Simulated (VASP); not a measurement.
Consider the following.

```
CELL_PARAMETERS angstrom
      9.64982     0.00000     0.00000
      0.00000     9.64982     0.00000
      0.00000     0.00000     9.71431
ATOMIC_POSITIONS crystal
  Sn 0.00000 0.00000 0.00000
  Sn 0.25000 0.25000 0.16667
  Sn 0.00000 0.00000 0.33333
  Sn 0.25000 0.25000 0.50000
  Sn 0.00000 0.00000 0.66667
  Sn 0.25000 0.25000 0.83333
  Sn 0.00000 0.50000 0.00000
  Sn 0.25000 0.75000 0.16667
  Sn 0.00000 0.50000 0.33333
  Sn 0.25000 0.75000 0.50000
  Sn 0.00000 0.50000 0.66667
  Sn 0.25000 0.75000 0.83333
  Sn 0.50000 0.00000 0.00000
  Sn 0.75000 0.25000 0.16667
  Sn 0.50000 0.00000 0.33333
  Sn 0.75000 0.25000 0.50000
  Sn 0.50000 0.00000 0.66667
  Sn 0.75000 0.25000 0.83333
  Sn 0.50400 0.49623 0.99848
  Sn 0.75000 0.75000 0.16667
  Sn 0.75000 0.75000 0.50000
  Sn 0.50282 0.50450 0.66909
  Sn 0.75000 0.75000 0.83333
  O  0.15350 0.15350 0.00000
  O  0.40350 0.09650 0.16667
  O  0.09650 0.40350 0.16667
  O  0.34650 0.34650 0.00000
  O  0.15350 0.15350 0.33333
  O  0.40350 0.09650 0.50000
  O  0.09650 0.40350 0.50000
  O  0.34991 0.34411 0.32987
  O  0.15350 0.15350 0.66667
  O  0.40350 0.09650 0.83333
  O  0.09650 0.40350 0.83333
  O  0.34650 0.34650 0.66667
  O  0.15350 0.65350 0.00000
  O  0.40094 0.60027 0.16859
  O  0.09650 0.90350 0.16667
  O  0.34650 0.84650 0.00000
  O  0.15350 0.65350 0.33333
  O  0.40824 0.59952 0.49981
  O  0.09650 0.90350 0.50000
  O  0.34650 0.84650 0.33333
  O  0.15350 0.65350 0.66667
  O  0.40350 0.59650 0.83333
  O  0.09650 0.90350 0.83333
  O  0.34650 0.84650 0.66667
  O  0.65350 0.15350 0.00000
  O  0.90350 0.09650 0.16667
  O  0.60100 0.40300 0.16554
  O  0.84650 0.34650 0.00000
  O  0.65350 0.15350 0.33333
  O  0.90350 0.09650 0.50000
  O  0.59648 0.40143 0.50228
  O  0.84650 0.34650 0.33333
  O  0.65350 0.15350 0.66667
  O  0.90350 0.09650 0.83333
  O  0.59650 0.40350 0.83333
  O  0.84650 0.34650 0.66667
  O  0.65350 0.65350 0.00000
  O  0.90350 0.59650 0.16667
  O  0.59650 0.90350 0.16667
  O  0.84650 0.84650 0.00000
  O  0.65125 0.65301 0.33052
  O  0.90350 0.59650 0.50000
  O  0.59650 0.90350 0.50000
  O  0.84650 0.84650 0.33333
  O  0.65350 0.65350 0.66667
  O  0.90350 0.59650 0.83333
  O  0.59650 0.90350 0.83333
  O  0.84650 0.84650 0.66667
```
Cell charge +1.

The numbers are results of PBE GGA, VASP's PBE PAW potentials (set 64) (plane waves; VASP), not measurements. Settings: PREC = Normal, LREAL = Auto, ISYM = 0, NELECT = 379.0, EDIFF = 1E-5, 400 eV cut-off, 1×1×1 Γ-centred mesh, Gaussian smearing of 0.050 eV, potentials Sn O. Starting moments (MAGMOM): 71*0.0423. The cell's moment is fixed (NUPDOWN = 3).

At this cut-off the stress carries a Pulay error, which pulls relaxed volumes low. The cell is charged, with a uniform compensating background. The supercell is sampled at Γ alone, which is coarse: total energies, pressure and levels can be off, energies of defects by several tenths of an eV.

**Question.** The ions are relaxed. Give the cell that the relaxation ends in.

**Answer.** 
```
CELL_PARAMETERS angstrom
      9.64982     0.00000     0.00000
      0.00000     9.64982     0.00000
      0.00000     0.00000     9.71431
ATOMIC_POSITIONS crystal
  Sn 0.00054 0.99973 0.99971
  Sn 0.25124 0.25087 0.16748
  Sn 0.00000 0.00028 0.33325
  Sn 0.25113 0.25089 0.49917
  Sn 0.99967 0.00044 0.66689
  Sn 0.25002 0.24986 0.83326
  Sn 0.99955 0.50017 0.00000
  Sn 0.24889 0.74976 0.16671
  Sn 0.99976 0.49848 0.33329
  Sn 0.24686 0.75033 0.49851
  Sn 0.99922 0.49986 0.66679
  Sn 0.25010 0.74808 0.83291
  Sn 0.50010 0.99912 0.99994
  Sn 0.75012 0.24729 0.16802
  Sn 0.49874 0.99959 0.33337
  Sn 0.74960 0.24893 0.49985
  Sn 0.50044 0.99944 0.66659
  Sn 0.74856 0.24990 0.83370
  Sn 0.49923 0.50036 0.00203
  Sn 0.74971 0.74923 0.16737
  Sn 0.74945 0.74949 0.49922
  Sn 0.50105 0.49848 0.66467
  Sn 0.75024 0.75005 0.83336
  O  0.15367 0.15326 0.00055
  O  0.40432 0.09716 0.16613
  O  0.09699 0.40357 0.16621
  O  0.34650 0.34652 0.99998
  O  0.15193 0.15170 0.33324
  O  0.40386 0.09674 0.50043
  O  0.09731 0.40403 0.50048
  O  0.34482 0.34631 0.33339
  O  0.15352 0.15334 0.66600
  O  0.40242 0.09560 0.83320
  O  0.09581 0.40226 0.83338
  O  0.34655 0.34654 0.66651
  O  0.14990 0.65469 0.99894
  O  0.40421 0.60503 0.15914
  O  0.09699 0.90321 0.16584
  O  0.34612 0.84730 0.99898
  O  0.15096 0.65338 0.33284
  O  0.40810 0.61327 0.51306
  O  0.09645 0.90385 0.50072
  O  0.34209 0.85085 0.33286
  O  0.14882 0.65532 0.66692
  O  0.40261 0.59529 0.83257
  O  0.09765 0.90351 0.83291
  O  0.34603 0.84711 0.66636
  O  0.65557 0.14857 0.99956
  O  0.90375 0.09656 0.16572
  O  0.61119 0.40633 0.15416
  O  0.84759 0.34574 0.00015
  O  0.65389 0.15043 0.33370
  O  0.90323 0.09713 0.50079
  O  0.60379 0.40306 0.50702
  O  0.85077 0.34223 0.33371
  O  0.65503 0.14959 0.66773
  O  0.90368 0.09739 0.83360
  O  0.59577 0.40207 0.83408
  O  0.84762 0.34582 0.66754
  O  0.65301 0.65451 0.99945
  O  0.90294 0.59616 0.16731
  O  0.59579 0.90195 0.16751
  O  0.84709 0.84658 0.00037
  O  0.65389 0.65314 0.33330
  O  0.90236 0.59568 0.49911
  O  0.59639 0.90265 0.49931
  O  0.84913 0.84880 0.33328
  O  0.65508 0.65255 0.66717
  O  0.90218 0.59604 0.83359
  O  0.59622 0.90192 0.83306
  O  0.84686 0.84673 0.66623
```
Cell charge +1. The cell ends with 3.00 μB, on the first 30 sites 0.00 0.00 0.00 0.00 0.00 0.00 0.00 -0.01 0.00 -0.01 0.00 0.00 0.00 -0.01 0.00 -0.01 0.00 0.00 -0.01 -0.01 -0.01 -0.01 0.00 -0.02 0.00 0.00 -0.01 0.01 0.00 0.00 μB.

**Question.** How much energy does the relaxation gain?

**Answer.** The energy (σ→0) changes by -5.0 meV/atom, in 21 ionic steps.

| step | E(σ→0) (eV) | max force (eV/Å) | pressure (GPa) | volume (Å³) |
|---|---|---|---|---|
| 1 | -437.5229 | 1.815 | -6.40 | 904.59 |
| 2 | -437.7262 | 1.053 | -6.53 | 904.59 |
| 3 | -437.7525 | 0.609 | -6.54 | 904.59 |
| 4 | -437.8050 | 0.333 | -6.49 | 904.59 |
| 5 | -437.8062 | 0.322 | -6.48 | 904.59 |
| 6 | -437.8348 | 0.210 | -6.37 | 904.59 |
| 7 | -437.8376 | 0.237 | -6.33 | 904.59 |
| 8 | -437.8572 | 0.144 | -6.21 | 904.59 |
| 9 | -437.8597 | 0.162 | -6.15 | 904.59 |
| 10 | -437.8675 | 0.104 | -6.11 | 904.59 |
| 11 | -437.8676 | 0.110 | -6.11 | 904.59 |
| 12 | -437.8719 | 0.080 | -6.11 | 904.59 |
| 13 | -437.8720 | 0.090 | -6.10 | 904.59 |
| 14 | -437.8746 | 0.063 | -6.10 | 904.59 |
| 15 | -437.8747 | 0.069 | -6.10 | 904.59 |
| 16 | -437.8767 | 0.045 | -6.10 | 904.59 |
| 17 | -437.8768 | 0.069 | -6.10 | 904.59 |
| 18 | -437.8775 | 0.041 | -6.12 | 904.59 |
| 19 | -437.8777 | 0.034 | -6.11 | 904.59 |
| 20 | -437.8781 | 0.034 | -6.11 | 904.59 |
| 21 | -437.8781 | 0.028 | -6.11 | 904.59 |

The cell is a supercell with a defect, built from SnO2 (rutile): vac_Sn, charge +1.
